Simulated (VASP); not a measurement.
VASP runs on TiAg (space group P1) share one base input (PBEsol GGA, plane waves, VASP's PBE PAW potentials (set 64)) and change the settings named in each case.

POSCAR:
```
TiAg
2.903810
  1.0000000000   0.0000000000   0.0000000000
  0.0000000000   1.0000000000   0.0000000000
  0.0000000000   0.0000000000   2.8006997703
Ti Ag
2 2
Direct
 -0.0112040000   0.4726100000   0.8854590000
  0.5369810000  -0.0280850000   0.1192820000
  0.0263290000   0.5287660000   0.3759620000
  0.4478940000   0.0267090000   0.6192980000
```

### KPOINTS
```
Regular mesh
0
Gamma
 9 9 4
0 0 0
```

### INCAR
```
# general
SYSTEM  = TiAg
PREC    = Accurate
ENCUT   = 550
LREAL   = .False.
LASPH   = .True.   # aspherical one-centre terms

# electronic loop
EDIFF   = 1E-7
NELM    = 100   # most electronic steps
ALGO    = Normal   # blocked Davidson
LMAXMIX = 4

# smearing
ISMEAR  = 1
SIGMA   = 0.1

# functional
GGA     = PS

# ions
ISIF    = 2

# output
LWAVE   = .False.
LCHARG  = .False.
```

POTCAR, in this order: Ti_sv Ag (PBE.64 set). Program: vasp_std.

| change | P (GPa) | −TS (eV) | electronic steps |
|---|---|---|---|
| base run | -3.09 | 0.0009 | 15 |
| NBANDS = 24, NEDOS = 601 | -3.10 | 0.0003 | 28 |
| NBANDS = 25, NEDOS = 601 | -3.11 | 0.0009 | 20 |
| NBANDS = 27, NEDOS = 601 | -3.10 | 0.0009 | 16 |
| NBANDS = 31, NEDOS = 601 | -3.11 | 0.0009 | 18 |
| NBANDS = 39, NEDOS = 601 | -3.11 | 0.0009 | 16 |

The structure comes from a computed database's TiAg entry; how it stands against other phases isn't given here. The cell was not relaxed at this level, atoms are displaced from their ideal sites.
